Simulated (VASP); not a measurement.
A VASP calculation is set up with these files.

**INCAR**
```
SYSTEM = PtTe2
PREC = Accurate
ENCUT = 400
EDIFF = 1E-6
NELM = 100
ALGO = Normal
LREAL = .FALSE.
LASPH = .TRUE.
ISMEAR = 1
SIGMA = 0.1
GGA = PE
LMAXMIX = 6
LWAVE = .FALSE.
LCHARG = .FALSE.
ISIF = 2
IBRON = 2
NSW = 10
POTIM = 0.5
ISYM = 0
```

KPOINTS:
```
Automatic mesh
0
Gamma
7 7 5
0 0 0
```

POSCAR:
```
PtTe2
1
    2.0150000000    -3.4900820000     0.0000000000
    2.0150000000     3.4900820000     0.0000000000
    0.0000000000     0.0000000000     5.2200000000
Te Pt
2 1
Direct
  0.3559465195   0.7036068304   0.2540000000
  0.6666670000   0.3333330000   0.7460000000
  0.0000000000   0.0000000000   0.0000000000
```

POTCAR, in this order: Te Pt (PBE.64 set). Program: vasp_std.

Output

**Question.** The run ends quietly. Is anything wrong with it?

**Answer.** The cause: IBRION is misspelt, so VASP ignores the line and takes its default. The run ends without an error. Against the sound run, the energy per atom (σ→0) goes up by 0.025 eV/atom; the pressure rises by 2.76 GPa. To mend it, set IBRION = 2, set NSW = 40, set EDIFFG = -0.01, remove IBRON, remove POTIM, remove ISYM.

The mended run (PBE GGA, plane waves, VASP's PBE PAW potentials (set 64)) converges, and its OSZICAR ends with
```
   9 F= -.13523610E+02 E0= -.13522812E+02  d E =-.221776E-03
```

The compound is PtTe2 in the 1T layered structure. The cell was not relaxed at this level, atoms are displaced from their ideal sites.
